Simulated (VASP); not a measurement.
VASP runs on TaS2 (space group R-3m) share one base input (PBEsol GGA, plane waves, VASP's PBE PAW potentials (set 64)) and change the settings named in each case.

KPOINTS:
```
K-points
0
G
 8 8 8
```

INCAR:
```
# general
SYSTEM   =  TaS2
PREC     =  Accurate
ENCUT    =  300
LREAL    =  F
LASPH    =  T

# electronic loop
EDIFF    =  1E-6
NELM     =  100
ALGO     =  Normal
LMAXMIX  =  6

# smearing
ISMEAR   =  0
SIGMA    =  0.1

# functional
GGA      =  PS

# ions
ISIF     =  2

# output
LWAVE    =  F
LCHARG   =  F
```

**POSCAR**
```
TaS2
1
    1.6917200000     0.9767150000     6.3514130000
   -1.6917200000     0.9767150000     6.3514130000
    0.0000000000    -1.9534300000     6.3514130000
Ta S
1 2
Direct
  0.0000000000   0.0000000000   0.0000000000
  0.7461270000   0.7461270000   0.7461270000
  0.2538730000   0.2538730000   0.2538730000
```

POTCAR, in this order: Ta_pv S (PBE.64 set). Program: vasp_std.

```csv
change,E(σ→0) (eV/atom),pressure (GPa),−TS (eV)
base run,-8.1658,-2.91,-0.0120
"GGA removed, POTCAR Ta_pv S (LDA.64 set)",?,?,?
"GGA_COMPAT = .FALSE., LNONCOLLINEAR = .TRUE., LSORBIT = .TRUE., MAGMOM = 0.0 0.0 0.0 0.0 0.0 0.0 0.0 0.0 0.0, program vasp_ncl",-8.3900,-2.82,-0.0128
KPOINTS 5×5×5 Γ-centred mesh,-8.1808,-2.78,-0.0039
"LDAU = .TRUE., LDAUJ = 0 0, LDAUL = 2 -1, LDAUTYPE = 2, LDAUU = 2.0 0",?,?,?
```

**Question.** Fill in the missing entries.

**Answer.** 
- LDAU = .TRUE., LDAUJ = 0 0, LDAUL = 2 -1, LDAUTYPE = 2, LDAUU = 2.0 0, E(σ→0) (eV/atom): -7.5842
- LDAU = .TRUE., LDAUJ = 0 0, LDAUL = 2 -1, LDAUTYPE = 2, LDAUU = 2.0 0, pressure (GPa): -1.12
- LDAU = .TRUE., LDAUJ = 0 0, LDAUL = 2 -1, LDAUTYPE = 2, LDAUU = 2.0 0, −TS (eV): -0.0103
- GGA removed, POTCAR Ta_pv S (LDA.64 set), E(σ→0) (eV/atom): -8.4509
- GGA removed, POTCAR Ta_pv S (LDA.64 set), pressure (GPa): -5.32
- GGA removed, POTCAR Ta_pv S (LDA.64 set), −TS (eV): -0.0126

Energies of different potentials or functionals have different zeros. At this cut-off the stress carries a Pulay error, which pulls relaxed volumes low.

The structure comes from a computed database's TaS2 entry; how it stands against other phases isn't given here. The cell was not relaxed at this level, and it may have been scaled. The electron count is odd and the run is not spin-polarised, which forces a metal.
